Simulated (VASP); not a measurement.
Method: PBEsol GGA, VASP's PBE PAW potentials (set 64) (plane waves; VASP).

Input for VASP

### KPOINTS
```
K-points
0
gamma
  6 4 1
```

File POSCAR:
```
CdO(110) slab
1
    3.3284373106     0.0000000000     0.0000000000
    0.0000000000     4.7071210042    -0.0000000000
   -0.0000000000    -0.0000000000    25.0080385408
Cd O
6 6
Direct
  0.0000000000   0.0000000000   0.3336320000
  0.5000000000   0.5000000000   0.4001790000
  0.0000000000   0.0000000000   0.4667260000
  0.5000000000   0.5000000000   0.5332740000
  0.0000000000   0.0000000000   0.5998210000
  0.5000000000   0.5000000000   0.6663680000
  0.5000000000   0.0000000000   0.4001790000
  0.0000000000   0.5000000000   0.3336320000
  0.5000000000   0.0000000000   0.5332740000
  0.0000000000   0.5000000000   0.4667260000
  0.5000000000   0.0000000000   0.6663680000
  0.0000000000   0.5000000000   0.5998210000
```

INCAR:
```
# general
SYSTEM   =  CdO(110) slab
PREC     =  Normal
ENCUT    =  450
LREAL    =  .FALSE.   # projection in real space or not
LASPH    =  .TRUE.   # aspherical one-centre terms

# electronic loop
EDIFF    =  1E-5   # SCF stop (eV)
NELM     =  100   # most electronic steps
NELMIN   =  4
ALGO     =  Normal   # blocked Davidson
LMAXMIX  =  4   # l cut-off of mixed one-centre charges

# smearing
ISMEAR   =  0   # Gaussian
SIGMA    =  0.05   # width (eV)

# functional
GGA      =  PS

# ions
IBRION   =  2   # conjugate gradients
NSW      =  50   # most ionic steps
ISIF     =  2   # forces and stress, cell fixed
EDIFFG   =  -0.03

# output
LWAVE    =  .TRUE.
LCHARG   =  .FALSE.

# other
LDIPOL   =  .TRUE.
IDIPOL   =  3
DIPOL    =  0.5 0.5 0.5
```

POTCAR, in this order: Cd O (PBE.64 set). Program: vasp_std.

Output of the run:

**OSZICAR**
```
...
DAV:  18    -0.482604733138E+02   -0.12247E-03   -0.17312E-05  1168   0.224E-02    0.297E-02
DAV:  19    -0.482606072447E+02   -0.13393E-03   -0.12075E-05  1120   0.144E-02    0.143E-02
DAV:  20    -0.482606832981E+02   -0.76053E-04   -0.14322E-05  1104   0.143E-02    0.558E-03
DAV:  21    -0.482607103693E+02   -0.27071E-04   -0.36641E-06  1144   0.890E-03    0.463E-03
DAV:  22    -0.482607248024E+02   -0.14433E-04   -0.14924E-06  1128   0.444E-03    0.613E-03
DAV:  23    -0.482607377816E+02   -0.12979E-04   -0.51879E-07  1104   0.329E-03    0.192E-03
DAV:  24    -0.482607525211E+02   -0.14739E-04   -0.38236E-07  1112   0.196E-03    0.287E-03
DAV:  25    -0.482607586672E+02   -0.61462E-05   -0.13123E-07  1048   0.135E-03
   1 F= -.48260759E+02 E0= -.48258778E+02  d E =-.482608E+02
       N       E                     dE             d eps       ncg     rms          rms(c)
DAV:   1    -0.483148858395E+02   -0.54133E-01   -0.54549E+01  1536   0.316E+01    0.125E+00
DAV:   2    -0.483669602376E+02   -0.52074E-01   -0.60538E-01  1672   0.335E+00    0.467E-01
DAV:   3    -0.483661241887E+02    0.83605E-03   -0.71788E-03  1728   0.414E-01    0.292E-01
DAV:   4    -0.483659635491E+02    0.16064E-03   -0.21646E-03  1744   0.222E-01    0.893E-02
DAV:   5    -0.483659414082E+02    0.22141E-04   -0.80906E-04  1872   0.136E-01    0.383E-02
DAV:   6    -0.483659384395E+02    0.29687E-05   -0.10804E-04  1608   0.499E-02    0.232E-02
DAV:   7    -0.483659391546E+02   -0.71509E-06   -0.24344E-05  1264   0.234E-02
   2 F= -.48365939E+02 E0= -.48363948E+02  d E =-.105180E+00
       N       E                     dE             d eps       ncg     rms          rms(c)
DAV:   1    -0.483314026358E+02    0.34536E-01   -0.85291E+01  1536   0.396E+01    0.167E+00
DAV:   2    -0.484149299067E+02   -0.83527E-01   -0.96543E-01  1704   0.429E+00    0.664E-01
DAV:   3    -0.484134125290E+02    0.15174E-02   -0.11430E-02  1688   0.529E-01    0.407E-01
DAV:   4    -0.484130515605E+02    0.36097E-03   -0.33158E-03  1728   0.291E-01    0.893E-02
DAV:   5    -0.484130764458E+02   -0.24885E-04   -0.91770E-04  1800   0.147E-01    0.467E-02
DAV:   6    -0.484130693358E+02    0.71100E-05   -0.12987E-04  1688   0.556E-02    0.288E-02
DAV:   7    -0.484130708658E+02   -0.15300E-05   -0.28090E-05  1344   0.266E-02
   3 F= -.48413071E+02 E0= -.48411139E+02  d E =-.152312E+00
       N       E                     dE             d eps       ncg     rms          rms(c)
DAV:   1    -0.484130133601E+02    0.55976E-04   -0.11004E-01  1536   0.142E+00    0.604E-02
DAV:   2    -0.484131164996E+02   -0.10314E-03   -0.12024E-03  1696   0.146E-01    0.314E-02
DAV:   3    -0.484131157113E+02    0.78833E-06   -0.17184E-05  1096   0.221E-02    0.173E-02
DAV:   4    -0.484131185234E+02   -0.28122E-05   -0.51119E-06   968   0.116E-02
   4 F= -.48413119E+02 E0= -.48411184E+02  d E =-.152360E+00
       N       E                     dE             d eps       ncg     rms          rms(c)
DAV:   1    -0.484153321894E+02   -0.22165E-02   -0.48515E+00  1536   0.930E+00    0.418E-01
DAV:   2    -0.484189616006E+02   -0.36294E-02   -0.49940E-02  1696   0.107E+00    0.185E-01
DAV:   3    -0.484187369419E+02    0.22466E-03   -0.16348E-03  1736   0.238E-01    0.129E-01
DAV:   4    -0.484186289786E+02    0.10796E-03   -0.56428E-04  2104   0.232E-01    0.422E-02
DAV:   5    -0.484186346344E+02   -0.56558E-05   -0.23929E-04  1712   0.912E-02    0.185E-02
DAV:   6    -0.484186362999E+02   -0.16655E-05   -0.38322E-05  1320   0.428E-02
   5 F= -.48418636E+02 E0= -.48416679E+02  d E =-.551778E-02
       N       E                     dE             d eps       ncg     rms          rms(c)
DAV:   1    -0.484186553589E+02   -0.20725E-04   -0.37534E-01  1536   0.259E+00    0.120E-01
DAV:   2    -0.484189396529E+02   -0.28429E-03   -0.39294E-03  1696   0.299E-01    0.532E-02
DAV:   3    -0.484189232060E+02    0.16447E-04   -0.13099E-04  1712   0.672E-02    0.366E-02
DAV:   4    -0.484189156444E+02    0.75616E-05   -0.39285E-05  1336   0.621E-02
   6 F= -.48418916E+02 E0= -.48416953E+02  d E =-.579712E-02
       N       E                     dE             d eps       ncg     rms          rms(c)
DAV:   1    -0.484192127761E+02   -0.28957E-03   -0.37277E-01  1536   0.272E+00    0.102E-01
DAV:   2    -0.484196681130E+02   -0.45534E-03   -0.51179E-03  1696   0.293E-01    0.463E-02
DAV:   3    -0.484196555091E+02    0.12604E-04   -0.63187E-05  1544   0.431E-02    0.261E-02
DAV:   4    -0.484196530414E+02    0.24676E-05   -0.29477E-05  1400   0.303E-02
   7 F= -.48419653E+02 E0= -.48417690E+02  d E =-.737397E-03
       N       E                     dE             d eps       ncg     rms          rms(c)
DAV:   1    -0.484171132639E+02    0.25422E-02   -0.33481E+00  1536   0.814E+00    0.314E-01
DAV:   2    -0.484211612493E+02   -0.40480E-02   -0.45724E-02  1688   0.871E-01    0.132E-01
DAV:   3    -0.484210776000E+02    0.83649E-04   -0.54574E-04  1736   0.125E-01    0.753E-02
DAV:   4    -0.484210403076E+02    0.37292E-04   -0.25239E-04  1704   0.891E-02    0.329E-02
DAV:   5    -0.484210407744E+02   -0.46684E-06   -0.85164E-05  1528   0.474E-02
   8 F= -.48421041E+02 E0= -.48419078E+02  d E =-.212513E-02
       N       E                     dE             d eps       ncg     rms          rms(c)
DAV:   1    -0.484041398122E+02    0.16900E-01   -0.13405E+01  1536   0.163E+01    0.646E-01
DAV:   2    -0.484207186753E+02   -0.16579E-01   -0.18615E-01  1688   0.176E+00    0.255E-01
DAV:   3    -0.484202754315E+02    0.44324E-03   -0.22143E-03  1728   0.253E-01    0.151E-01
DAV:   4    -0.484201227808E+02    0.15265E-03   -0.10558E-03  1720   0.182E-01    0.578E-02
DAV:   5    -0.484201266938E+02   -0.39130E-05   -0.32673E-04  1744   0.938E-02    0.215E-02
DAV:   6    -0.484201296975E+02   -0.30038E-05   -0.41981E-05  1256   0.317E-02
   9 F= -.48420130E+02 E0= -.48418166E+02  d E =-.121405E-02
       N       E                     dE             d eps       ncg     rms          rms(c)
DAV:   1    -0.484134284167E+02    0.66983E-02   -0.67339E+00  1536   0.116E+01    0.430E-01
DAV:   2    -0.484216267962E+02   -0.81984E-02   -0.93008E-02  1688   0.125E+00    0.220E-01
DAV:   3    -0.484213953745E+02    0.23142E-03   -0.12723E-03  1744   0.193E-01    0.116E-01
DAV:   4    -0.484212977168E+02    0.97658E-04   -0.48368E-04  1688   0.125E-01    0.602E-02
DAV:   5    -0.484212936383E+02    0.40785E-05   -0.19426E-04  1752   0.712E-02    0.173E-02
DAV:   6    -0.484212965344E+02   -0.28961E-05   -0.27720E-05  1280   0.254E-02
  10 F= -.48421297E+02 E0= -.48419333E+02  d E =-.238089E-02
       N       E                     dE             d eps       ncg     rms          rms(c)
DAV:   1    -0.484209766443E+02    0.31699E-03   -0.11305E+00  1536   0.467E+00    0.169E-01
DAV:   2    -0.484220454907E+02   -0.10688E-02   -0.11898E-02  1640   0.460E-01    0.747E-02
DAV:   3    -0.484220050810E+02    0.40410E-04   -0.12989E-04  1760   0.644E-02    0.450E-02
DAV:   4    -0.484219936685E+02    0.11413E-04   -0.81437E-05  1536   0.486E-02    0.172E-02
DAV:   5    -0.484219925915E+02    0.10770E-05   -0.29214E-05  1312   0.267E-02
  11 F= -.48421993E+02 E0= -.48420031E+02  d E =-.696057E-03
       N       E                     dE             d eps       ncg     rms          rms(c)
DAV:   1    -0.484210683622E+02    0.92531E-03   -0.13030E+00  1536   0.502E+00    0.187E-01
DAV:   2    -0.484223152350E+02   -0.12469E-02   -0.13898E-02  1656   0.496E-01    0.803E-02
DAV:   3    -0.484222709991E+02    0.44236E-04   -0.15009E-04  1728   0.695E-02    0.478E-02
DAV:   4    -0.484222599558E+02    0.11043E-04   -0.89466E-05  1504   0.507E-02    0.191E-02
DAV:   5    -0.484222587558E+02    0.12000E-05   -0.32719E-05  1352   0.280E-02
  12 F= -.48422259E+02 E0= -.48420299E+02  d E =-.962221E-03
```

**OUTCAR**
```
------------------------ aborting loop because EDIFF is reached ----------------------------------------
  FORCE on cell =-STRESS in cart. coord.  units (eV):
  Direction    XX          YY          ZZ          XY          YZ          ZX
  --------------------------------------------------------------------------------------
  Total        1.2360319    -10.0741680     -1.4115348      0.0000000      0.0000000      0.0000000
  in kB        5.0543451    -41.1949896     -5.7720065      0.0000000      0.0000000      0.0000000
  external PRESSURE =     -13.9708837 kB  Pullay stress =       0.0000000 kB
  volume of cell :      391.81
      direct lattice vectors                 reciprocal lattice vectors
     3.328437311  0.000000000  0.000000000     0.300441290  0.000000000  0.000000000
     0.000000000  4.707121004  0.000000000     0.000000000  0.212444082  0.000000000
     0.000000000  0.000000000 25.008038541     0.000000000  0.000000000  0.039987142
 POSITION                                       TOTAL-FORCE (eV/Angst)
 -----------------------------------------------------------------------------------
      0.00000      0.00000      8.42927         0.000000      0.000000      0.006526
      1.66422      2.35356      9.94316         0.000000      0.000000     -0.005306
      0.00000      0.00000     11.70183         0.000000      0.000000     -0.011235
      1.66422      2.35356     13.30621         0.000000      0.000000      0.011235
      0.00000      0.00000     15.06488         0.000000      0.000000      0.005306
      1.66422      2.35356     16.57877         0.000000      0.000000     -0.006526
      1.66422      0.00000      9.97878         0.000000      0.000000     -0.005425
      0.00000      2.35356      8.42218         0.000000      0.000000      0.012273
      1.66422      0.00000     13.32231         0.000000      0.000000     -0.008908
      0.00000      2.35356     11.68573         0.000000      0.000000      0.008908
      1.66422      0.00000     16.58586         0.000000      0.000000     -0.012273
      0.00000      2.35356     15.02925         0.000000      0.000000      0.005425
 -----------------------------------------------------------------------------------
    total drift:                                0.000000      0.000000     -0.000000
  FREE ENERGIE OF THE ION-ELECTRON SYSTEM (eV)
  ---------------------------------------------------
  free  energy   TOTEN  =       -48.4222587558 eV

  energy  without entropy=      -48.4183394363  energy(sigma->0) =      -48.42029910

 reached required accuracy - stopping structural energy minimisation
```
(Selected blocks of OUTCAR.)

File CONTCAR:
```
CdO(110) slab
   1.00000000000000
     3.3284373106000000    0.0000000000000000    0.0000000000000000
     0.0000000000000000    4.7071210042000002    0.0000000000000000
     0.0000000000000000    0.0000000000000000   25.0080385408000012
  Cd              O
     6     6
Direct
     0.0000000000000000    0.0000000000000000    0.3370622707165479
     0.5000000000000000    0.5000000000000000    0.3975985156859139
     0.0000000000000000    0.0000000000000000    0.4679227639282588
     0.5000000000000000    0.5000000000000000    0.5320772360717412
     0.0000000000000000    0.0000000000000000    0.6024014843140861
     0.5000000000000000    0.5000000000000000    0.6629377292834520
     0.5000000000000000    0.0000000000000000    0.3990230565938720
     0.0000000000000000    0.5000000000000000    0.3367787790659038
     0.5000000000000000    0.0000000000000000    0.5327210688866475
     0.0000000000000000    0.5000000000000000    0.4672789311133526
     0.5000000000000000    0.0000000000000000    0.6632212209340960
     0.0000000000000000    0.5000000000000000    0.6009769434061281
```

Only the atoms relax here. The cell is held fixed, so the stress that is printed is not relaxed away.

The cell is a thin slab with vacuum, built from CdO (rock salt): (110) face.
